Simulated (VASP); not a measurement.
These are LDA (Ceperley-Alder, Perdew-Zunger) with spin-orbit coupling, VASP's LDA PAW potentials (set 64) (plane waves; VASP 6.6.1) values and carry that method's errors.

The input files of a VASP run:

INCAR:
```
SYSTEM = Y(CoB)2
PREC = Accurate
ENCUT = 400
EDIFF = 1E-6
NELM = 100
ALGO = Normal
LREAL = .FALSE.
LASPH = .TRUE.
ISMEAR = -1
SIGMA = 0.1
LMAXMIX = 4
LWAVE = .FALSE.
LCHARG = .FALSE.
ISIF = 2
LSORBIT = .TRUE.
LNONCOLLINEAR = .TRUE.
MAGMOM = 0.0 0.0 0.0 0.0 0.0 0.0 0.0 0.0 0.0 0.0 0.0 0.0 0.0 0.0 0.0
GGA_COMPAT = .FALSE.
LORBIT = 11
```

KPOINTS:
```
Automatic mesh
0
Gamma
11 11 11
0 0 0
```

**POSCAR**
```
Y(CoB)2
1
   -1.7498620000     1.7498620000     4.6597130000
    1.7498620000    -1.7498620000     4.6597130000
    1.7498620000     1.7498620000    -4.6597130000
Y Co B
1 2 2
Direct
  0.0000000000   0.0000000000   0.0000000000
  0.7500000000   0.2500000000   0.5000000000
  0.2500000000   0.7500000000   0.5000000000
  0.6546600000   0.6546600000   0.0000000000
  0.3453400000   0.3453400000   0.0000000000
```

POTCAR, in this order: Y_sv Co B (LDA.64 set). Program: vasp_ncl.

At this cut-off the stress carries a Pulay error, which pulls relaxed volumes low.

### Question
What does the run give for the energy per atom (σ→0), pressure, largest force, band gap (on the k-mesh)?

### Answer

The energy per atom (σ→0) is -8.304 eV/atom and the band gap (on the k-mesh) is none (metal, semimetal or under 0.01 eV). The pressure is -2.71 GPa and the largest force comes out as 0.187 eV/Å.

**OSZICAR**
```
...
DAV:  10    -0.415530704638E+02   -0.87295E-02   -0.20706E-01 14814   0.533E+00    0.230E+00
DAV:  11    -0.415496284429E+02    0.34420E-02   -0.28249E-02 14582   0.255E+00    0.956E-01
DAV:  12    -0.415499481217E+02   -0.31968E-03   -0.34662E-03 15390   0.676E-01    0.713E-01
DAV:  13    -0.415489072379E+02    0.10409E-02   -0.25016E-03 15022   0.684E-01    0.238E-01
DAV:  14    -0.415488168388E+02    0.90399E-04   -0.74120E-04 15176   0.268E-01    0.169E-02
DAV:  15    -0.415488170640E+02   -0.22520E-06   -0.22594E-05 13864   0.461E-02    0.425E-03
DAV:  16    -0.415488170548E+02    0.92223E-08   -0.15317E-06  7176   0.169E-02
   1 F= -.41548817E+02 E0= -.41520274E+02  d E =-.570867E-01  mag=     0.0000     0.0000     0.0000
```

The structure comes from a computed database's Co2YB2 entry; how it stands against other phases isn't given here. The cell was not relaxed at this level. The run is one of a series of settings (GGA_COMPAT = .FALSE., LNONCOLLINEAR = .TRUE., LSORBIT = .TRUE., MAGMOM = 0.0 0.0 0.0 0.0 0.0 0.0 0.0 0.0 0.0 0.0 0.0 0.0 0.0 0.0 0.0, program vasp_ncl against the base run), some of them coarse on purpose.
